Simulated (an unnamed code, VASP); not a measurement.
# Ga14Ge17O55 (amorphous 29Ga2O3-71GeO2 (mol %)) in two plane-wave programs, part 3 of 3

One calculation is typed for both programs; each brings its own data sets. How far apart do they land? Of the first pair: The cell is taken from a series of runs on this material, whose earlier steps may have relaxed, scaled, displaced or heated it; both programs get it as it stands.

VASP 6.6.1 and the unnamed code.

So far. Step 3 (VASP: single point, PBE, pair 1): The run ends at a pressure of -0.14 GPa, with forces up to 0.065 eV/Å. Step 6 (VASP: single point, PBE, start cell, pair 2): The run ends at a pressure of 10.02 GPa, with forces up to 1.1 eV/Å.

### Step 9. VASP: single point, PBE, relaxed atoms in a fixed cell, pair 3

Level of this step: PBE; plane waves and PAW (Ga_d, Ge_d, O) (VASP).

The same cell, functional, mesh and smearing now go to VASP, with its own data sets.

Input file INCAR:

```
SYSTEM = Ga14Ge17O55
PREC = Accurate
ENCUT = 600
EDIFF = 1E-06
NELM = 120
ISMEAR = 0
SIGMA = 0.025
LREAL = Auto
ALGO = Normal
GGA = PE
NBANDS = 440
LORBIT = 11
LWAVE = .FALSE.
LCHARG = .FALSE.
ISIF = 2
LASPH = .TRUE.
GGA_COMPAT = .FALSE.
EFERMI = MIDGAP
NCORE = 2
```

Input file POSCAR:

```
Ga14Ge17O55
1.0
   10.3893200000      0.0419200000      0.3351800000
    0.0419200000     10.4335400000      0.0384400000
    0.3351800000      0.0384400000     10.3108500000
Ga Ge O
14 17 55
Direct
    0.0447600000      0.9406100000      0.8363800000
    0.0708400000      0.2029100000      0.5550100000
    0.7900000000      0.0906100000      0.8940200000
    0.9775700000      0.1445800000      0.1173400000
    0.8735600000      0.1024400000      0.3891600000
    0.0993600000      0.3299800000      0.2653400000
    0.1031700000      0.9365400000      0.3306900000
    0.0685800000      0.2405800000      0.8415500000
    0.4970500000      0.4113000000      0.1793500000
    0.5706200000      0.7449200000      0.2434000000
    0.0507300000      0.5852800000      0.1586400000
    0.8424800000      0.8051300000      0.3568900000
    0.8700700000      0.8928400000      0.1006700000
    0.2819200000      0.4861800000      0.0136500000
    0.1596300000      0.8130700000      0.0597400000
    0.5903400000      0.5283200000      0.9133000000
    0.3708900000      0.5411600000      0.7140400000
    0.3731400000      0.7640200000      0.4971400000
    0.6618300000      0.1523300000      0.1995900000
    0.7533000000      0.5198900000      0.2977300000
    0.6810500000      0.8055200000      0.8692600000
    0.3365000000      0.3410400000      0.4551900000
    0.3368100000      0.0681800000      0.5778500000
    0.4746300000      0.9509200000      0.0520900000
    0.7613600000      0.3399800000      0.5549900000
    0.2827900000      0.1831800000      0.0429500000
    0.5973000000      0.1321800000      0.7214000000
    0.8269700000      0.8954500000      0.6440900000
    0.0987100000      0.6375800000      0.4480700000
    0.9691400000      0.4908100000      0.7054600000
    0.8598300000      0.4349200000      0.9893800000
    0.0248100000      0.7841100000      0.4038300000
    0.8111100000      0.8980800000      0.9274300000
    0.9329500000      0.9663600000      0.2596600000
    0.6174400000      0.2695600000      0.6205000000
    0.7924300000      0.0937600000      0.0846200000
    0.7209400000      0.7714800000      0.7047700000
    0.6275900000      0.1684100000      0.8831700000
    0.7364500000      0.8189400000      0.2132200000
    0.8017400000      0.9261100000      0.4823400000
    0.2571200000      0.5167800000      0.8419600000
    0.1646500000      0.3151600000      0.4331600000
    0.0541000000      0.5235900000      0.3322700000
    0.9933300000      0.7506200000      0.1069900000
    0.1247900000      0.4252300000      0.1072800000
    0.3873300000      0.4321200000      0.3230500000
    0.2160500000      0.6497400000      0.0907200000
    0.9377700000      0.2453900000      0.2653400000
    0.3719400000      0.3194300000      0.0786800000
    0.0208400000      0.9915700000      0.0225200000
    0.3001100000      0.9214900000      0.5002500000
    0.1767700000      0.8373600000      0.8896600000
    0.8140200000      0.4688300000      0.6486800000
    0.4632600000      0.5286700000      0.0365000000
    0.1911000000      0.1218600000      0.6582900000
    0.7169800000      0.3892900000      0.4010700000
    0.1576000000      0.1710000000      0.1703000000
    0.2642700000      0.6654900000      0.4173000000
    0.5241100000      0.0648500000      0.1646500000
    0.7456900000      0.0364500000      0.7109800000
    0.0513000000      0.3397300000      0.6940000000
    0.9418100000      0.2836800000      0.9822000000
    0.0495100000      0.0649500000      0.4415800000
    0.8680000000      0.5078800000      0.1472800000
    0.5492600000      0.9092500000      0.8954400000
    0.6815500000      0.6626300000      0.9573400000
    0.2149700000      0.8942300000      0.1965200000
    0.7096500000      0.4080900000      0.9272900000
    0.0637200000      0.6013000000      0.6142800000
    0.5245800000      0.7673500000      0.4166800000
    0.2254300000      0.2406400000      0.8978200000
    0.9529800000      0.5322300000      0.8734100000
    0.4608000000      0.8008000000      0.1255500000
    0.9822700000      0.8674400000      0.6907900000
    0.3404300000      0.0310600000      0.9939300000
    0.3730500000      0.7019100000      0.6571800000
    0.8143100000      0.6350800000      0.3968000000
    0.6451800000      0.3157200000      0.1666300000
    0.9609600000      0.1042700000      0.8080000000
    0.3458100000      0.4151400000      0.6051200000
    0.4611800000      0.0442000000      0.6853000000
    0.8853800000      0.2211600000      0.5360900000
    0.7013000000      0.1156100000      0.3554600000
    0.3943100000      0.1805900000      0.4568100000
    0.5344000000      0.5207200000      0.7583500000
    0.6082400000      0.5658900000      0.2301000000
```

Input file KPOINTS:

```
Automatic mesh
0
Gamma
1 1 1
0 0 0
```

The projector-augmented-wave data sets are Ga_d, Ge_d and O (PBE family, release 64).

Run with:

```sh
$ mpirun -np 8 vasp_gam
```

Log:

```text
[... set-up lines as in an earlier step ...]
 entering main loop
       N       E                     dE             d eps       ncg     rms          rms(c)
DAV:   1     0.259017530245E+05    0.25902E+05   -0.25984E+05   984   0.473E+03
DAV:   2     0.629834438225E+04   -0.19603E+05   -0.18262E+05   880   0.134E+03
DAV:   3     0.521314046356E+03   -0.57770E+04   -0.54123E+04  1072   0.445E+02
DAV:   4    -0.500055220087E+03   -0.10214E+04   -0.98841E+03  1040   0.197E+02
[...]
DAV:  18    -0.525055051655E+03   -0.46312E-05   -0.77956E-05  1072   0.473E-02    0.717E-03
DAV:  19    -0.525055055502E+03   -0.38471E-05   -0.48547E-05  1424   0.209E-02    0.493E-03
DAV:  20    -0.525055055379E+03    0.12291E-06   -0.78258E-06   752   0.120E-02
   1 F= -.52505506E+03 E0= -.52505506E+03  d E =0.000000E+00
```

OUTCAR, selected parts (step 9):

```text
  Total       20.4252207     22.1492049     25.6570259     -0.5605155     -1.2360767      3.0532056
  in kB       29.3111172     31.7851126     36.8189946     -0.8043651     -1.7738261      4.3814884
  external PRESSURE =      32.6384081 kB  Pullay stress =       0.0000000 kB

 POSITION                                       TOTAL-FORCE (eV/Angst)
 -----------------------------------------------------------------------------------
      0.78479      9.84792      8.67495         0.029752     -0.022390     -0.023938
      0.93051      2.14137      5.75417         0.001153      0.006422      0.016344
      8.51102      1.01287      9.48638         0.016724      0.019521     -0.004788
     10.20168      1.55397      1.54309         0.001927     -0.009149     -0.013798
      9.21043      1.12039      4.30931        -0.041361     -0.017398      0.009621
      1.13505      3.45722      2.78187        -0.008803      0.024362      0.027277
      1.22197      9.78846      3.48028         0.073571      0.016819      0.009514
      1.00466      2.54533      8.70933         0.070532     -0.004471      0.005207
      5.24137      4.31905      2.03166         0.016501      0.007189      0.032907
      6.04116      7.80543      2.72956        -0.024222      0.006448     -0.013446
[...]
7.94786      5.46732      3.34233        -0.008930     -0.014317      0.045686
      7.40077      8.46639      9.22205        -0.020163     -0.011905      0.011355
      3.66287      3.58986      4.81929         0.034645      0.047260      0.007219
[...]
-----------------------------------------------------------------------------------
    total drift:                                0.006508     -0.003558      0.001287

  FREE ENERGIE OF THE ION-ELECTRON SYSTEM (eV)
  ---------------------------------------------------
  free  energy   TOTEN  =      -525.0550553794 eV

  energy  without entropy=     -525.0550553794  energy(sigma->0) =     -525.05505538

[... 1 part as in an earlier step ...]

[... 2 further parts left out ...]
[key lines of the parts left out:]
E-fermi :   2.9044
```

The run ends at a pressure of 3.26 GPa, with forces up to 0.083 eV/Å.

### Step 10. Comparison

The two programs side by side:

| quantity | unnamed code | VASP | difference |
| --- | --- | --- | --- |
| pressure (GPa) | 3.43 | 3.26 | +0.17 |
| gap on the k mesh (eV) | 2.123 | 2.098 | +0.025 |

Forces on 7 of the 86 atoms, those with the largest forces and the largest differences (eV/Å; atoms numbered as in POSCAR):

| atom | unnamed code x, y, z | VASP x, y, z |
| --- | --- | --- |
| Ga7 | 0.013, -0.002, -0.010 | 0.074, 0.017, 0.010 |
| Ga8 | -0.001, -0.004, 0.012 | 0.071, -0.004, 0.005 |
| O32 | 0.002, -0.003, 0.006 | 0.029, -0.057, 0.026 |
| O38 | -0.013, 0.008, -0.004 | -0.063, 0.028, 0.001 |
| O40 | 0.010, 0.004, 0.004 | 0.023, 0.004, 0.071 |
| O46 | -0.013, -0.005, 0.003 | -0.036, -0.040, 0.056 |
| O57 | 0.022, -0.006, -0.006 | 0.076, -0.029, -0.020 |

The forces differ by 24 meV/Å r.m.s., where the r.m.s. force is 0.007 eV/Å in the unnamed code and 0.026 eV/Å in VASP: the atoms lie near their places of rest in the unnamed code, so a percentage would say little (all taken over all components). A gap on the mesh is an upper bound, since the band edges may lie between its points.

### Step 11. What came out

```
r.m.s. force difference (single point, PBE, pair 1)                                : 23 meV/Å
r.m.s. force difference (single point, PBE, start cell, pair 2)                    : 10 % of the r.m.s. force
r.m.s. force difference (single point, PBE, relaxed atoms in a fixed cell, pair 3) : 24 meV/Å
```

What this shows: The r.m.s. force difference is 10 % of the r.m.s. force (single point, PBE, start cell, pair 2), beyond the 3 % picked in this series as the mark of a large difference. What causes the difference of the single point, PBE, pair 1 pair stays open here. What causes the difference of the single point, PBE, start cell, pair 2 pair stays open here. What causes the difference of the single point, PBE, relaxed atoms in a fixed cell, pair 3 pair stays open here. How closely two codes agree says nothing of how well the functional describes the real material.

[Lines on the potential files, build, host, timing and source positions are cut from VASP's logs without a mark.]

[Logs are printed without paths, hosts, clocks, repeated set-up lines and the standing remarks that a program may print on its own settings, such as how far it seeks lower states.]

[Hosts, paths, dates, database ids (printed as entryN), source tags and the programs' standing remarks are cut or masked in the printed files.]

[VASP runs that did not converge can be left out without a line of their own.]
